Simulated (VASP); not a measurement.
The cell holds one Bi₂Te₃ (tetradymite) monolayer, with vacuum along c. Ionisation potential and electron affinity count from the cell's own band edges, surface states included.

```
CELL_PARAMETERS angstrom
      4.35984     0.00000     0.00000
     -2.17992     3.77574     0.00000
      0.00000     0.00000    23.69348
ATOMIC_POSITIONS crystal
  Bi 0.33333 0.66667 0.41348
  Bi 0.00000 0.00000 0.58652
  Te 0.00000 0.00000 0.34008
  Te 0.66667 0.33333 0.50000
  Te 0.33333 0.66667 0.65992
```

Level of theory: PBE GGA with D3 dispersion (Becke-Johnson damping), VASP's PBE PAW potentials (set 64) (plane waves; VASP 6.6.1). Numerical set-up: 400 eV cut-off, 12×12×1 Γ-centred mesh, Gaussian smearing of 0.050 eV, potentials Bi_d Te.

**Question.** Predict its energy to cut it from the bulk, per area, ionisation potential, electron affinity.

**Answer.** 
```json
{
 "energy_to_cut_it_from_the_bulk_per_area": "28.1 meV/Å²",
 "ionisation_potential": "5.41 eV",
 "electron_affinity": "4.35 eV"
}
```

The cell is a sheet with vacuum, built from Bi2Te3 (tetradymite).
